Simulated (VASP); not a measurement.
Write the native input for VASP 6.6.1 that does the following.

```yaml
Task: single point
Functional: PBE
Potentials_or_basis: VASP PAW PBE potentials, release 64 (Si)
Cutoff: 520 eV
k_mesh: 2 × 2 × 2
Occupations: gaussian, width 0.02 eV
Spin: no spin polarisation
Dipole_correction: no
Further_INCAR_settings: LREAL = Auto; ALGO = Normal; EDIFF = 1e-06; NBANDS = 48
```

The structure of Si (a cell with a defect) lies in POSCAR:

```
Si
1.0
    0.0000000000      5.4300000000      5.4300000000
    5.4300000000      0.0000000000      5.4300000000
    5.4300000000      5.4300000000      0.0000000000
Si
17
Direct
   -0.0253814917      0.0088557090      0.0080976980
    0.1185837017      0.1220326888      0.1209151934
    0.0030004604     -0.0210906998      0.5088980663
    0.1186050645      0.1220174033      0.6381422652
    0.0026455801      0.5099746777     -0.0225015654
    0.1184788214      0.6388744015      0.1211565378
    0.0026792818      0.5099326888      0.5095468692
    0.1681115101      0.6114772560      0.6100345304
    0.4901239411      0.0020701657      0.0010681400
    0.6007795580      0.1335432781      0.1326854512
    0.4901462247      0.0020526703      0.5064325967
    0.6249040516      0.1152679558      0.6297664825
    0.4899708103      0.5072649171      0.0012234807
    0.6245302947      0.6307616022      0.1143938306
    0.5419953039      0.4865273481      0.4855837017
    0.6245657459      0.6307388582      0.6299970534
    0.9412757827      0.3538663904      0.3522452118
```

One way to write it, as run:

INCAR

```
PREC = Accurate ; ENCUT = 520
EDIFF = 1E-6 ; ISMEAR = 0
SIGMA = 0.02 ; LREAL = Auto
LASPH = T ; NELM = 100
ALGO = Normal ; ISIF = 2
LWAVE = F ; LCHARG = F
GGA = PE ; NBANDS = 48
```

KPOINTS

```
Automatic mesh
0
Gamma
  2 2 2
```

Potentials or basis: VASP PAW PBE potentials, release 64 (Si).

Launch:

```sh
$ cat potpaw_PBE.64/Si/POTCAR > POTCAR
$ mpirun -np 1 vasp_std > vasp.out
```

Results of the run:

```json
{
 "Pressure": "5.0 GPa",
 "Largest force": "0.541 eV/Å",
 "Band gap on the k mesh": "zero (band 34 reaches 6.88 eV, above the bottom of band 35 at 6.78 eV)"
}
```

Caveat: the k points lie up to 0.50 Å⁻¹ apart.

Run time: 110 s on 1 thread of Intel(R) Xeon(R) Platinum 8559C (Emerald Rapids) (shared host), peak memory 0.46 GiB.
